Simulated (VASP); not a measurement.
Consider the following.

```
CELL_PARAMETERS angstrom
      1.50316    -2.60355     0.00000
      1.50316     2.60355     0.00000
      0.00000     0.00000     3.29222
ATOMIC_POSITIONS crystal
  Al 0.00000 0.00000 0.00000
  B  0.33333 0.66667 0.50000
  B  0.66667 0.33333 0.50000
```

Method: PBE GGA, VASP's PBE PAW potentials (set 64) (plane waves; VASP 6.6.1). Run with 600 eV cut-off, 12×12×8 Γ-centred mesh, first-order Methfessel-Paxton smearing of 0.10 eV, potentials Al B.

Energy and stress use the plane-wave basis of the starting cell.

### Question
The ions, cell shape and volume at an external pressure of 20.0 GPa are relaxed. Predict the relaxed structure.

### Answer

```
CELL_PARAMETERS angstrom
      1.46463    -2.53682     0.00000
      1.46463     2.53682     0.00000
      0.00000     0.00000     3.16632
ATOMIC_POSITIONS crystal
  Al 0.00000 0.00000 0.00000
  B  0.33333 0.66667 0.50000
  B  0.66667 0.33333 0.50000
```
Space group P6/mmm (191), at a tolerance of 0.03 Å.

### Question
How do energy and volume change from the first to the last step?

### Answer
The energy (σ→0) changes by +43.6 meV/atom and the volume by -8.7 %, in 5 ionic steps.

```json
[
 {"step": "1", "E(σ→0) (eV)": "-17.2872", "max force (eV/Å)": "0.000", "pressure (GPa)": "0.27", "volume (Å³)": "25.77"},
 {"step": "2", "E(σ→0) (eV)": "-16.8715", "max force (eV/Å)": "0.000", "pressure (GPa)": "39.51", "volume (Å³)": "22.02"},
 {"step": "3", "E(σ→0) (eV)": "-17.1607", "max force (eV/Å)": "0.000", "pressure (GPa)": "20.01", "volume (Å³)": "23.60"},
 {"step": "4", "E(σ→0) (eV)": "-17.1511", "max force (eV/Å)": "0.000", "pressure (GPa)": "20.18", "volume (Å³)": "23.49"},
 {"step": "5", "E(σ→0) (eV)": "-17.1564", "max force (eV/Å)": "0.000", "pressure (GPa)": "20.08", "volume (Å³)": "23.53"}
]
```

The compound is AlB2 in the AlB2 type structure. This run relaxes it under an external pressure of 20 GPa. Symmetry was kept, so distortions that lower it aren't found. The electron count is odd and the run is not spin-polarised, which forces a metal.
